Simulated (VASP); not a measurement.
Consider the following.

```xyz
2
Lattice="0.0000 3.1200 3.1200 3.1200 0.0000 3.1200 3.1200 3.1200 0.0000" Properties=species:S:1:pos:R:3 pbc="T T T"
Sr     0.0000     0.0000     0.0000
Se     3.1200     3.1200     3.1200
```
Cell charge -0.5.

These are PBE GGA, VASP's PBE PAW potentials (set 64) (plane waves; VASP) values and carry that method's errors. Numerical set-up: NELECT = 16.5, 400 eV cut-off, 7×7×7 Γ-centred mesh, Gaussian smearing of 0.050 eV, potentials Sr_sv Se.

The cell is charged, with a uniform compensating background.

Task: Give the stress tensor in GPa (positive for a compressed cell).

Result: 
```
7.40  0.00  0.00
0.00  7.40  0.00
0.00  0.00  7.40
```
The pressure is its mean diagonal, 7.40 GPa.

The compound is SrSe in the rock salt structure. The cell was not relaxed at this level. The run is one of a series of settings (NELECT = 16.5 against the base run), some of them coarse on purpose.
